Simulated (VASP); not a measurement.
Runs of VASP 6.6.1 on Ni5C2. The cell holds a slab with vacuum, 7 atoms: a = 2.492 Å, b = 2.492 Å, c = 24.136 Å, α = 90.00°, β = 90.00°, γ = 120.00°. The cell was built by a generator and needn't be a form met in nature.

```tsv
level	potentials or basis	gap on the mesh (eV)	moment (μB)	largest force (eV/Å)
LDA	VASP PAW LDA potentials, release 64 (Ni, C)	none	3.21	0.73
PBE	VASP PAW PBE potentials, release 64 (Ni, C)	none	3.44	0.26
PBE+TS	VASP PAW PBE potentials, release 64 (Ni, C)	none	3.44	(a)
PBE+D4	VASP PAW PBE potentials, release 64 (Ni, C)	none	3.44	0.26
PBE+D3(BJ)	VASP PAW PBE potentials, release 64 (Ni, C)	none	3.44	0.26
```

Alike in all rows: task single point; spin collinear, ferromagnetic start; cell as given; k mesh 12 × 12 × 1; cutoff (eV) 520; smearing fermi-dirac 0.05 eV.

Estimate the missing entries.

(a) 0.48.

Caveats: atom-pairwise D2, TS and ULG terms overbind metals (some runs).

A gap of «none» marks a metal or a gap under the smearing width.

Time and hardware: 5 timed runs behind this (inputs of 7 atoms) took 5 to 6.8 min of wall time each (median 6.2 min), on one MPI rank of Intel Xeon 6975P-C (Granite Rapids). The hosts were shared, so the times are rough.
